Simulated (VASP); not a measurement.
```
CELL_PARAMETERS angstrom
      3.62122     0.00000     0.00000
     -1.81061     3.13607     0.00000
      0.00000     0.00000    11.65131
ATOMIC_POSITIONS crystal
  Y  0.00169 0.99738 0.99920
  Y  0.99830 0.00029 0.49984
  Y  0.32749 0.66190 0.25116
  Y  0.67251 0.34043 0.74980
```

Calculation: PBE GGA, VASP's PBE PAW potentials (set 64) (plane waves; VASP). Settings: 300 eV cut-off, 7×7×2 Γ-centred mesh, first-order Methfessel-Paxton smearing of 0.10 eV, potentials Y_sv.

At this cut-off the stress carries a Pulay error, which pulls relaxed volumes low.

**Question.** Which forces act on the atoms, in eV/Å?

**Answer.** 
| atom | Fx | Fy | Fz |
|---|---|---|---|
| Y1 | -0.012 | 0.014 | 0.045 |
| Y2 | 0.003 | 0.004 | 0.017 |
| Y3 | 0.015 | 0.010 | -0.061 |
| Y4 | -0.005 | -0.028 | -0.001 |

**Question.** Give the stress tensor in GPa (positive for a compressed cell).

**Answer.** 
```
-1.01  -0.01   0.00
-0.01  -0.96   0.00
 0.00   0.00  -1.09
```
The pressure is its mean diagonal, -1.02 GPa.

The structure was generated: Y was put into an ordered model structure, which need not be its known phase. The cell was not relaxed at this level, atoms are displaced from their ideal sites.
